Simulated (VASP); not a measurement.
Level of theory: PBEsol GGA, VASP's PBE PAW potentials (set 64) (plane waves; VASP).

The input files of a VASP run:

KPOINTS:
```
Automatic mesh
0
Gamma
11 11 3
0 0 0
```

**POSCAR**
```
Zn4O2S2
1
    1.7659797982    -3.0587668807    -0.0000000000
    1.7659797982     3.0587668807     0.0000000000
    0.0000000000     0.0000000000    11.3704565865
Zn S O
4 2 2
Direct
  0.6666670000   0.3333330000   0.2520383727
  0.3333330000   0.6666670000   0.9652150991
  0.6666670000   0.3333330000   0.7512651512
  0.3333330000   0.6666670000   0.5374735016
  0.6666670000   0.3333330000   0.4545386445
  0.3333330000   0.6666670000   0.1695612120
  0.6666670000   0.3333330000   0.9232942385
  0.3333330000   0.6666670000   0.7106137805
```

### INCAR
```
ALGO = Normal
EDIFF = 1E-7
ENCUT = 520
GGA = PS
ISIF = 2
ISMEAR = -5
LASPH = T
LCHARG = T
LEFG = T
LMAXMIX = 4
LORBIT = 11
LREAL = F
LWAVE = F
NEDOS = 601
NELM = 100
PREC = Accurate
SYSTEM = Zn4O2S2
```

POTCAR, in this order: Zn S O (PBE.64 set). Program: vasp_std.

The resulting files:

### OUTCAR
```
 ion  position               nearest neighbor table
   1  0.667  0.333  0.252-   6 2.24   6 2.24   6 2.24   5 2.30
   2  0.333  0.667  0.965-   7 2.09   7 2.09   7 2.09   6 2.32
   3  0.667  0.333  0.751-   7 1.96   8 2.09   8 2.09   8 2.09
   4  0.333  0.667  0.537-   8 1.97   5 2.25   5 2.25   5 2.25
   5  0.667  0.333  0.455-   4 2.25   4 2.25   4 2.25   1 2.30
   6  0.333  0.667  0.170-   1 2.24   1 2.24   1 2.24   2 2.32
   7  0.667  0.333  0.923-   3 1.96   2 2.09   2 2.09   2 2.09
   8  0.333  0.667  0.711-   4 1.97   3 2.09   3 2.09   3 2.09
  LATTYP: Found a hexagonal cell.
 ALAT       =     3.5319597220
 C/A-ratio  =     3.2193052813
 Subroutine PRICEL returns:
 Original cell was already a primitive cell.
 Subroutine GETGRP returns: Found  6 space group operations
The static configuration has the point symmetry C_3v.
The dynamic configuration has the point symmetry C_3v.
 Subroutine INISYM returns: Found  6 space group operations
 Subroutine IBZKPT returns following result:
 Found     42 irreducible k-points:

 Following reciprocal coordinates:
            Coordinates               Weight
  0.000000  0.000000  0.000000      1.000000
  0.090909  0.000000  0.000000      6.000000
...
```

### OSZICAR
```
       N       E                     dE             d eps       ncg     rms          rms(c)
DAV:   1     0.668931891101E+03    0.66893E+03   -0.34671E+04  3612   0.222E+03
DAV:   2     0.654725854242E+02   -0.60346E+03   -0.58609E+03  3652   0.501E+02
DAV:   3    -0.321266280384E+02   -0.97599E+02   -0.96198E+02  3928   0.184E+02
DAV:   4    -0.374231963442E+02   -0.52966E+01   -0.52633E+01  4328   0.442E+01
DAV:   5    -0.375044392812E+02   -0.81243E-01   -0.81125E-01  4231   0.571E+00    0.178E+01
DAV:   6    -0.334260651924E+02    0.40784E+01   -0.14525E+01  5984   0.687E+01    0.122E+01
DAV:   7    -0.336785547026E+02   -0.25249E+00   -0.53764E+00  3789   0.151E+01    0.749E+00
DAV:   8    -0.337787401653E+02   -0.10019E+00   -0.24354E+00  5291   0.131E+01    0.297E+00
DAV:   9    -0.335903707575E+02    0.18837E+00   -0.82110E-01  5868   0.121E+01    0.803E-01
DAV:  10    -0.336092388974E+02   -0.18868E-01   -0.23359E-01  3819   0.269E+00    0.440E-01
DAV:  11    -0.336082907214E+02    0.94818E-03   -0.22366E-02  5710   0.137E+00    0.274E-01
DAV:  12    -0.336081777958E+02    0.11293E-03   -0.38677E-03  4282   0.459E-01    0.213E-01
DAV:  13    -0.336078426072E+02    0.33519E-03   -0.11694E-03  4709   0.264E-01    0.853E-02
DAV:  14    -0.336077610183E+02    0.81589E-04   -0.39629E-04  4895   0.184E-01    0.309E-02
DAV:  15    -0.336077587525E+02    0.22658E-05   -0.11122E-04  4703   0.895E-02    0.981E-03
DAV:  16    -0.336077604056E+02   -0.16531E-05   -0.15511E-05  5314   0.596E-02    0.710E-03
DAV:  17    -0.336077606157E+02   -0.21010E-06   -0.11312E-05  4151   0.505E-02    0.424E-03
DAV:  18    -0.336077606624E+02   -0.46686E-07   -0.13075E-06  4212   0.129E-02    0.245E-03
DAV:  19    -0.336077605910E+02    0.71461E-07   -0.11049E-07  2243   0.602E-03
   1 F= -.33607761E+02 E0= -.33607761E+02  d E =0.000000E+00
```

**OUTCAR**
```
------------------------ aborting loop because EDIFF is reached ----------------------------------------
  FORCE on cell =-STRESS in cart. coord.  units (eV):
  Direction    XX          YY          ZZ          XY          YZ          ZX
  --------------------------------------------------------------------------------------
  Total       -0.0174125     -0.0174125     -0.0261767      0.0000000      0.0000000      0.0000000
  in kB       -0.2271076     -0.2271076     -0.3414173      0.0000000      0.0000000      0.0000000
  external PRESSURE =      -0.2652108 kB  Pullay stress =       0.0000000 kB
  volume of cell :      122.84
      direct lattice vectors                 reciprocal lattice vectors
     1.765979798 -3.058766881  0.000000000     0.283128947 -0.163464566  0.000000000
     1.765979798  3.058766881  0.000000000     0.283128947  0.163464566  0.000000000
     0.000000000  0.000000000 11.370456586     0.000000000  0.000000000  0.087947216
 POSITION                                       TOTAL-FORCE (eV/Angst)
 -----------------------------------------------------------------------------------
      1.76598     -1.01959      2.86579         0.000000     -0.000000      0.001742
      1.76598      1.01959     10.97494        -0.000000     -0.000000     -0.004751
      1.76598     -1.01959      8.54223        -0.000000      0.000000      0.004996
      1.76598      1.01959      6.11132         0.000000     -0.000000     -0.006193
      1.76598     -1.01959      5.16831        -0.000000      0.000000      0.001060
      1.76598      1.01959      1.92799         0.000000     -0.000000     -0.003769
      1.76598     -1.01959     10.49828        -0.000000     -0.000000     -0.007835
      1.76598      1.01959      8.08000        -0.000000      0.000000      0.014749
 -----------------------------------------------------------------------------------
    total drift:                               -0.000002      0.000005      0.000076
  FREE ENERGIE OF THE ION-ELECTRON SYSTEM (eV)
  ---------------------------------------------------
  free  energy   TOTEN  =       -33.6077605910 eV

  energy  without entropy=      -33.6077605910  energy(sigma->0) =      -33.60776059

 total charge

# of ion       s       p       d       tot
------------------------------------------
    1        0.558   0.579   9.813  10.950
    2        0.444   0.385   9.843  10.672
    3        0.440   0.407   9.871  10.719
    4        0.545   0.581   9.841  10.968
    5        1.310   2.464   0.000   3.773
    6        1.310   2.464   0.000   3.774
    7        1.550   3.375   0.000   4.925
    8        1.551   3.373   0.000   4.924
--------------------------------------------------
tot          7.708  13.628  39.369  60.705

 Electric field gradients after diagonalization (V/A^2)
 (convention: |V_zz| > |V_xx| > |V_yy|)
----------------------------------------------------------------------
 ion       V_xx      V_yy      V_zz     asymmetry (V_yy - V_xx)/ V_zz
----------------------------------------------------------------------
   1      -8.495    -8.484    16.979       0.001
   2      -1.134    -1.123     2.257       0.005
   3      12.776    12.766   -25.543       0.000
   4       4.201     4.191    -8.392       0.001
   5     -26.677   -26.676    53.353       0.000
   6     -21.352   -21.351    42.703       0.000
   7      12.411    12.410   -24.821       0.000
   8       7.013     7.012   -14.024       0.000
```
(Selected blocks of OUTCAR.)

OUTCAR:
```
 val. band max:        2.5741084018   @ k =   0.0000   0.0000   0.0000

 cond. band min:       2.5741229706   @ k =   0.0000   0.0000   0.0000


 Fermi energy:         2.5749516842

 k-point     1 :       0.0000    0.0000    0.0000
  band No.  band energies     occupation
      1     -15.9258      2.00000
      2     -15.3744      2.00000
      3     -11.4101      2.00000
      4     -10.8603      2.00000
      5      -4.5763      2.00000
      6      -4.4143      2.00000
      7      -4.3655      2.00000
      8      -4.3655      2.00000
      9      -4.2974      2.00000
     10      -4.2974      2.00000
     11      -4.1659      2.00000
     12      -4.1659      2.00000
     13      -4.0426      2.00000
     14      -4.0247      2.00000
     15      -4.0247      2.00000
     16      -3.8087      2.00000
     17      -3.8087      2.00000
     18      -3.7391      2.00000
     19      -3.6444      2.00000
     20      -3.6444      2.00000
     21      -3.2925      2.00000
     22      -3.2925      2.00000
     23      -3.2445      2.00000
     24      -3.1507      2.00000
     25      -3.1507      2.00000
     26      -1.0684      2.00000
     27      -0.9765      2.00000
     28       0.3337      2.00000
     29       0.3337      2.00000
     30       0.8709      2.00000
     31       0.8709      2.00000
     32       1.4313      2.00000
     33       2.0989      2.00000
     34       2.0990      2.00000
     35       2.4443      2.00000
     36       2.5741      2.00000
     37       2.5741      0.00000
     38       4.8869      0.00000
     39       6.3967      0.00000
     40       6.8652      0.00000
     41       8.1667      0.00000
     42       9.5592      0.00000
     43       9.5592      0.00000

 k-point     2 :       0.0909    0.0000    0.0000
  band No.  band energies     occupation
      1     -15.8994      2.00000
      2     -15.3587      2.00000
      3     -11.3388      2.00000
      4     -10.7985      2.00000
      5      -4.5664      2.00000
...
```

The gap is zero here because bands 36 and 37 touch at Γ. This is PBEsol's result and no proof of a metal: semilocal functionals underestimate gaps, and ZnO and ZnS are both semiconductors.

The structure was generated: Zn4O2S2 was put into an ordered model structure (P3m1), which need not be its known phase. It was relaxed first.
